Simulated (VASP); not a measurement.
# A VASP study of GdN (PBE + D3(BJ) + U): structure first, properties next

Wanted: the relaxed cell of GdN and its properties. The steps: magnetic start: ferromagnetic, magnetic start: antiferromagnetic, q = (0, 0, 1/2), magnetic start: antiferromagnetic, q = (1/2, 1/2, 0), the orders side by side, full relaxation (PBE + D3(BJ) + U), second relaxation, density, ELF and potential (PBE + D3(BJ) + U), band structure (PBE + D3(BJ) + U), total and projected DOS (PBE + D3(BJ) + U) and vibrations at Γ (PBE + D3(BJ) + U). The start is a cell from a database of measured crystal structures.

Main program and level: VASP 6.6.1; PBE with D3(BJ), DFT+U (Gd f 7 eV), spin-polarised from a ferromagnetic start (one magnetic atom a cell); plane waves and PAW (Gd, N), in the first sound run; inputs show where later runs differ.

The database entry behind the starting cell differs from later determinations by our own check (about 0.3 % long), so it need not match the best structure at ambient conditions.

## 1. Set-up

The structure is cubic, space group Fm-3m (No. 225). Conventional cell: a = 4.999 Å, b = 4.999 Å, c = 4.999 Å, α = 90.00°, β = 90.00°, γ = 90.00°. Nearest to Gd lie 6 N at 2.50 Å. Nearest to N lie 6 Gd at 2.50 Å. Farther neighbours and most contacts between anions are not listed.

## 2. Magnetic start: ferromagnetic

The properties of a magnet depend on its order, so a few collinear patterns are compared first on the cell as listed, beginning with all moments parallel. PBE, the usual starting point, adds the gradient of the density. A dispersion term adds the long-range attraction that semilocal functionals lack. D3 with Becke-Johnson damping keeps a finite attraction at short range. A Hubbard U penalises fractional filling of the localised shell, which semilocal functionals favour.

INCAR

```
SYSTEM = GdN
PREC = Accurate
ENCUT = 520
EDIFF = 1E-06
NELM = 150
ISMEAR = 0
SIGMA = 0.05
LREAL = .FALSE.
ALGO = Normal
GGA = PE
IVDW = 12
NBANDS = 23
ISPIN = 2
MAGMOM = 7 0
LDAU = .TRUE.
LDAUTYPE = 2
LDAUL = 3 -1
LDAUU = 7 0
LDAUJ = 0 0
LDAUPRINT = 1
LASPH = .TRUE.
LMAXMIX = 6
AMIX = 0.2
BMIX = 1E-04
AMIX_MAG = 0.8
BMIX_MAG = 1E-04
LORBIT = 11
LWAVE = .FALSE.
LCHARG = .FALSE.
KPAR = 4
ISIF = 2
```

POSCAR

```
GdN
1.0
    0.0000000000      2.4995000000      2.4995000000
    2.4995000000      0.0000000000      2.4995000000
    2.4995000000      2.4995000000      0.0000000000
Gd N
1 1
Direct
    0.0000000000      0.0000000000      0.0000000000
    0.5000000000      0.5000000000      0.5000000000
```

KPOINTS

```
Automatic mesh
0
Gamma
8 8 8
0 0 0
```

The projector-augmented-wave data sets are Gd and N (PBE family, release 64).

Launch:

```sh
$ mpirun -np 4 vasp_std
```

Output:

```text
[banner, memory and clock lines left out]
running    4 mpi-ranks, on    1 nodes
 distrk:  each k-point on    1 cores,    4 groups
 distr:  one band on    1 cores,    1 groups

 POSCAR found type information on POSCAR GdN
 POSCAR found :  2 types and       2 ions
 LDA part: xc-table for (Slater+PW92), standard interpolation
 POSCAR, INCAR and KPOINTS ok, starting setup
 FFT: planning ... GRIDC
 FFT: planning ... GRID_SOFT
 FFT: planning ... GRID
 WAVECAR not read
 entering main loop
       N       E                     dE             d eps       ncg     rms          rms(c)
DAV:   1     0.136179786466E+03    0.13618E+03   -0.81199E+03  3806   0.530E+03
DAV:   2    -0.173358723043E+01   -0.13791E+03   -0.11718E+03  3777   0.472E+02
DAV:   3    -0.172364635321E+02   -0.15503E+02   -0.15213E+02  3828   0.106E+02
DAV:   4    -0.192471340342E+02   -0.20107E+01   -0.19988E+01  5037   0.257E+01
DAV:   5    -0.193216756090E+02   -0.74542E-01   -0.74419E-01  3941   0.602E+00    0.414E+01
DAV:   6    -0.222410916018E+02   -0.29194E+01   -0.93071E+00  4140   0.989E+01    0.436E+01
DAV:   7    -0.226994884009E+02   -0.45840E+00   -0.17364E+00  4263   0.195E+01    0.432E+01
DAV:   8    -0.227249064729E+02   -0.25418E-01   -0.12807E-01  4354   0.325E+00    0.370E+01
DAV:   9    -0.227804765060E+02   -0.55570E-01   -0.97432E-02  3441   0.435E+00    0.183E+01
DAV:  10    -0.227604963075E+02    0.19980E-01   -0.62863E-02  4624   0.584E+00    0.842E+00
DAV:  11    -0.227617835525E+02   -0.12872E-02   -0.76565E-03  4188   0.115E+00    0.282E+00
DAV:  12    -0.227618477412E+02   -0.64189E-04   -0.64348E-04  4164   0.157E-01    0.271E+00
DAV:  13    -0.227618439520E+02    0.37892E-05   -0.41253E-05  4615   0.688E-02    0.240E+00
DAV:  14    -0.227616433124E+02    0.20064E-03   -0.67727E-04  4198   0.403E-01    0.162E+00
DAV:  15    -0.227616495329E+02   -0.62205E-05   -0.17191E-04  4342   0.212E-01    0.625E-01
DAV:  16    -0.227616363405E+02    0.13192E-04   -0.29399E-05  4208   0.126E-01    0.257E-01
DAV:  17    -0.227616353871E+02    0.95336E-06   -0.45518E-06  4125   0.448E-02
   1 F= -.23517189E+02 E0= -.23517154E+02  d E =-.705783E-04  mag=     7.0000
```

The job ended after 16 s (4 MPI ranks of Intel Xeon 6975P-C (Granite Rapids), shared host; peak memory 0.8 GiB; 50 s of CPU time).

Lines that name or quote the potential files are left out of all logs, and their timing lines are given in words.

OUTCAR, selected parts (step 2):

```text
ion  position               nearest neighbor table
   1  0.000  0.000  0.000-   2 2.50   2 2.50   2 2.50   2 2.50   2 2.50   2 2.50
   2  0.500  0.500  0.500-   1 2.50   1 2.50   1 2.50   1 2.50   1 2.50   1 2.50

  LATTYP: Found a face centered cubic cell.
 ALAT       =     4.9990000000

 Subroutine GETGRP returns: Found 48 space group operations
 (whereof 48 operations were pure point group operations)

The static configuration has the point symmetry O_h .

 Found     29 irreducible k-points:

   k-points           NKPTS =     29   k-points in BZ     NKDIM =     29   number of bands    NBANDS=     23

   dimension x,y,z NGX =    28 NGY =   28 NGZ =   28
   dimension x,y,z NGXF=    56 NGYF=   56 NGZF=   56

   ENCUT  =  520.0 eV  38.22 Ry    6.18 a.u.   6.57  6.57  6.57*2*pi/ulx,y,z

   NELECT =      23.0000    total number of electrons

 k-points in reciprocal lattice and weights: Automatic mesh
   0.00000000  0.00000000  0.00000000       0.002
   0.12500000  0.00000000  0.00000000       0.016
   0.25000000  0.00000000  0.00000000       0.016
   0.37500000  0.00000000  0.00000000       0.016
   0.50000000  0.00000000  0.00000000       0.008
   0.12500000  0.12500000  0.00000000       0.012
   0.25000000  0.12500000  0.00000000       0.047
   0.37500000  0.12500000  0.00000000       0.047
   0.50000000  0.12500000  0.00000000       0.047
[...]
-0.37500000  0.50000000  0.12500000       0.023
  -0.25000000  0.50000000  0.25000000       0.012

atom =   1  type =  1  l = 3

 onsite density matrix

spin component  1

  0.9924 -0.0000  0.0011 -0.0000 -0.0000 -0.0000  0.0000
 -0.0000  0.9896  0.0000 -0.0000  0.0000  0.0000 -0.0000
  0.0011  0.0000  0.9918  0.0000  0.0000  0.0000 -0.0000
 -0.0000 -0.0000  0.0000  0.9933 -0.0000  0.0000 -0.0000
 -0.0000  0.0000  0.0000 -0.0000  0.9918 -0.0000 -0.0011
 -0.0000  0.0000  0.0000  0.0000 -0.0000  0.9909 -0.0000
  0.0000 -0.0000 -0.0000 -0.0000 -0.0011 -0.0000  0.9924

spin component  2

  0.0069  0.0000  0.0030 -0.0000  0.0000  0.0000  0.0000
  0.0000  0.0004 -0.0000  0.0000  0.0000  0.0000 -0.0000
  0.0030 -0.0000  0.0054  0.0000  0.0000 -0.0000 -0.0000
 -0.0000  0.0000  0.0000  0.0092 -0.0000  0.0000  0.0000
  0.0000  0.0000  0.0000 -0.0000  0.0054  0.0000 -0.0030
  0.0000  0.0000 -0.0000  0.0000  0.0000  0.0031 -0.0000
  0.0000 -0.0000 -0.0000  0.0000 -0.0030 -0.0000  0.0069

 occupancies and eigenvectors

  o =  0.0004  v =  0.0000  0.0000  0.0000  0.0000  0.0000  0.0000  0.0000  0.0000 -1.0000 -0.0000 -0.0000  0.0000  0.0000  0.0000      0.0000  0.0000  0.0000  0.0000  0.0000  0.0000  0.0000  0.0000  0.0000  0.0000  0.0000  0.0000  0.0000  0.0000
  o =  0.0031  v =  0.0000  0.0000  0.0000  0.0000  0.0000  0.0000  0.0000 -0.6124 -0.0000  0.7906 -0.0000  0.0004  0.0001  0.0003      0.0000  0.0000  0.0000  0.0000  0.0000  0.0000  0.0000  0.0000  0.0000  0.0000  0.0000  0.0000  0.0000  0.0000
  o =  0.0031  v =  0.0000  0.0000  0.0000  0.0000  0.0000  0.0000  0.0000 -0.0001 -0.0000  0.0001  0.0000  0.0016 -1.0000  0.0013      0.0000  0.0000  0.0000  0.0000  0.0000  0.0000  0.0000  0.0000  0.0000  0.0000  0.0000  0.0000  0.0000  0.0000
  o =  0.0031  v =  0.0000  0.0000  0.0000  0.0000  0.0000  0.0000  0.0000  0.0003  0.0000 -0.0004  0.0000  0.7906  0.0021  0.6124      0.0000  0.0000  0.0000  0.0000  0.0000  0.0000  0.0000  0.0000  0.0000  0.0000  0.0000  0.0000  0.0000  0.0000
  o =  0.0092  v =  0.0000  0.0000  0.0000  0.0000  0.0000  0.0000  0.0000 -0.0003  0.0000 -0.0002 -1.0000  0.0001 -0.0000 -0.0001      0.0000  0.0000  0.0000  0.0000  0.0000  0.0000  0.0000  0.0000  0.0000  0.0000  0.0000  0.0000  0.0000  0.0000
  o =  0.0092  v =  0.0000  0.0000  0.0000  0.0000  0.0000  0.0000  0.0000  0.7906  0.0000  0.6124 -0.0004  0.0002 -0.0000 -0.0003      0.0000  0.0000  0.0000  0.0000  0.0000  0.0000  0.0000  0.0000  0.0000  0.0000  0.0000  0.0000  0.0000  0.0000
  o =  0.0092  v =  0.0000  0.0000  0.0000  0.0000  0.0000  0.0000  0.0000 -0.0003 -0.0000 -0.0002  0.0001  0.6124  0.0000 -0.7906      0.0000  0.0000  0.0000  0.0000  0.0000  0.0000  0.0000  0.0000  0.0000  0.0000  0.0000  0.0000  0.0000  0.0000
  o =  0.9896  v =  0.0000 -1.0000 -0.0000  0.0000 -0.0000  0.0000 -0.0000  0.0000  0.0000  0.0000  0.0000  0.0000  0.0000  0.0000      0.0000  0.0000  0.0000  0.0000  0.0000  0.0000  0.0000  0.0000  0.0000  0.0000  0.0000  0.0000  0.0000  0.0000
  o =  0.9909  v = -0.6124 -0.0000  0.7906 -0.0000  0.0003 -0.0004  0.0002  0.0000  0.0000  0.0000  0.0000  0.0000  0.0000  0.0000      0.0000  0.0000  0.0000  0.0000  0.0000  0.0000  0.0000  0.0000  0.0000  0.0000  0.0000  0.0000  0.0000  0.0000
  o =  0.9909  v =  0.0000 -0.0000 -0.0000 -0.0000  0.6325  0.5999  0.4900  0.0000  0.0000  0.0000  0.0000  0.0000  0.0000  0.0000      0.0000  0.0000  0.0000  0.0000  0.0000  0.0000  0.0000  0.0000  0.0000  0.0000  0.0000  0.0000  0.0000  0.0000
  o =  0.9909  v = -0.0003  0.0000  0.0004 -0.0000 -0.4742  0.8001 -0.3673  0.0000  0.0000  0.0000  0.0000  0.0000  0.0000  0.0000      0.0000  0.0000  0.0000  0.0000  0.0000  0.0000  0.0000  0.0000  0.0000  0.0000  0.0000  0.0000  0.0000  0.0000
  o =  0.9933  v = -0.7906  0.0000 -0.6124 -0.0002 -0.0003 -0.0000  0.0004  0.0000  0.0000  0.0000  0.0000  0.0000  0.0000  0.0000      0.0000  0.0000  0.0000  0.0000  0.0000  0.0000  0.0000  0.0000  0.0000  0.0000  0.0000  0.0000  0.0000  0.0000
  o =  0.9933  v = -0.0004 -0.0000 -0.0003  0.0044  0.6124  0.0000 -0.7906  0.0000  0.0000  0.0000  0.0000  0.0000  0.0000  0.0000      0.0000  0.0000  0.0000  0.0000  0.0000  0.0000  0.0000  0.0000  0.0000  0.0000  0.0000  0.0000  0.0000  0.0000
  o =  0.9933  v =  0.0002 -0.0000  0.0001 -1.0000  0.0027 -0.0000 -0.0035  0.0000  0.0000  0.0000  0.0000  0.0000  0.0000  0.0000      0.0000  0.0000  0.0000  0.0000  0.0000  0.0000  0.0000  0.0000  0.0000  0.0000  0.0000  0.0000  0.0000  0.0000

 average (electrostatic) potential at core
       1 -40.5698       2 -63.1758

 E-fermi :   3.6841

 spin component 1
 k-point     1 :       0.0000    0.0000    0.0000
  band No.  band energies     occupation
    ...
      8      -3.0188      1.00000
      9      -2.9728      1.00000
     10      -2.8118      1.00000
     11      -2.8118      1.00000
     12      -2.8118      1.00000
     13       3.9299      0.00000
     14       3.9299      0.00000
     15       3.9299      0.00000
     16       6.3655      0.00000
     17       6.3655      0.00000
    ...

 k-point     2 :       0.1250    0.0000    0.0000
  band No.  band energies     occupation
    ...
     11      -2.8280      1.00000
     12      -2.8112      1.00000
     13       2.9132      1.00000
     14       3.3467      1.00000
     15       3.3467      1.00000
     16       6.5293      0.00000
     17       6.7642      0.00000
     18       6.7642      0.00000
     19       8.0335      0.00000
     20       9.2794      0.00000
    ...

 k-point     3 :       0.2500    0.0000    0.0000
  band No.  band energies     occupation
    ...
     11      -2.8628      1.00000
     12      -2.8096      1.00000
     13       1.3294      1.00000
     14       2.3693      1.00000
     15       2.3693      1.00000
     16       7.0176      0.00000
     17       7.7630      0.00000
     18       7.7630      0.00000
     19       9.6684      0.00000
     20      11.0117      0.00000
    ...

 k-point     4 :       0.3750    0.0000    0.0000
  band No.  band energies     occupation
    ...
     11      -2.8496      1.00000
     12      -2.8081      1.00000
     13       0.0742      1.00000
     14       1.6422      1.00000
     15       1.6422      1.00000
     16       8.0387      0.00000
     17       9.0196      0.00000
     18       9.0196      0.00000
     19      10.6234      0.00000
     20      12.7822      0.00000
    ...

 k-point     5 :       0.5000    0.0000    0.0000
  band No.  band energies     occupation
    ...
     11      -2.8074      1.00000
     12      -2.7668      1.00000
     13      -0.4348      1.00000
     14       1.3792      1.00000
     15       1.3792      1.00000
     16       8.9810      0.00000
     17       9.6948      0.00000
     18       9.6948      0.00000
     19      10.3443      0.00000
     20      13.7416      0.00000
    ...

 k-point     6 :       0.1250    0.1250    0.0000
  band No.  band energies     occupation
    ...
     11      -2.8253      1.00000
     12      -2.8253      1.00000
     13       2.3452      1.00000
     14       3.6102      0.98173
     15       3.6102      0.98173
     16       5.7342      0.00000
     17       7.3352      0.00000
     18       7.3352      0.00000
     19       7.6926      0.00000
     20       8.6816      0.00000
    ...

 Edisp (eV)   -0.75555

  Total      -0.61775    -0.61775    -0.61775     0.00000    -0.00000     0.00000
  in kB     -31.69076   -31.69076   -31.69076     0.00000    -0.00000     0.00000
  external pressure =      -31.69 kB  Pullay stress =        0.00 kB

  energy-cutoff  :      520.00
  volume of cell :       31.23
      direct lattice vectors                 reciprocal lattice vectors
     0.000000000  2.499500000  2.499500000    -0.200040008  0.200040008  0.200040008
     2.499500000  0.000000000  2.499500000     0.200040008 -0.200040008  0.200040008
     2.499500000  2.499500000  0.000000000     0.200040008  0.200040008 -0.200040008

 POSITION                                       TOTAL-FORCE (eV/Angst)
 -----------------------------------------------------------------------------------
      0.00000      0.00000      0.00000         0.000000      0.000000     -0.000000
      2.49950      2.49950      2.49950        -0.000000     -0.000000      0.000000
 -----------------------------------------------------------------------------------
    total drift:                               -0.000000      0.000000      0.000000

  FREE ENERGIE OF THE ION-ELECTRON SYSTEM (eV)
  ---------------------------------------------------
  free  energy   TOTEN  =       -23.5171890699 eV

  energy  without entropy=      -23.5171184916  energy(sigma->0) =      -23.51715378

 total charge
# of ion       s       p       d       f       tot
--------------------------------------------------
    1        2.035   5.668   0.538   6.972  15.213
    2        1.248   2.387   0.000   0.000   3.635
--------------------------------------------------
tot          3.283   8.056   0.538   6.972  18.848

 magnetization (x)
# of ion       s       p       d       f       tot
--------------------------------------------------
    1       -0.006  -0.086   0.068   6.900   6.875
    2       -0.009  -0.103   0.000   0.000  -0.112
--------------------------------------------------
tot         -0.015  -0.189   0.068   6.900   6.763

[... 6 further parts left out ...]
```

The k-mesh is coarse for a metal. At this level the cell is under a tension of 3.2 GPa, so at these settings it is away from equilibrium.

This step gave:

```
SCF cycles                                        : 17
electrons                                         : 23
bands                                             : 23
irreducible k-points                              : 29
symmetry operations                               : 48
free energy (TOTEN)                               : -23.52 eV
Fermi energy                                      : 3.684 eV
pressure                                          : -3.169 GPa
moment of the cell, from the last line of the log : 7 μB
metallic, judged on the points sampled            : yes
```

Spin moment in the PAW sphere by atom:

```csv
atom,spin moment in the PAW sphere (μB)
Gd1,6.88
N2,-0.11
```

The run ends ferromagnetic with a largest moment of 6.88 μB, and the mesh shows no gap.

[end of part 1 of 9]

[Lines on the potential files, build, host, timing and source positions are cut from VASP's logs without a mark.]

[Logs are printed without paths, hosts, clocks, repeated set-up lines and the standing remarks that a program may print on its own settings, such as how far it seeks lower states.]

[Hosts, paths, dates, database ids (printed as entryN), source tags and the programs' standing remarks are cut or masked in the printed files.]

[A measured line is paired with the nearest computed mode of its activity, which favours agreement.]

[In band tables of VASP the shares of atoms and orbitals are scaled to a sum of 1 inside the atoms' spheres.]
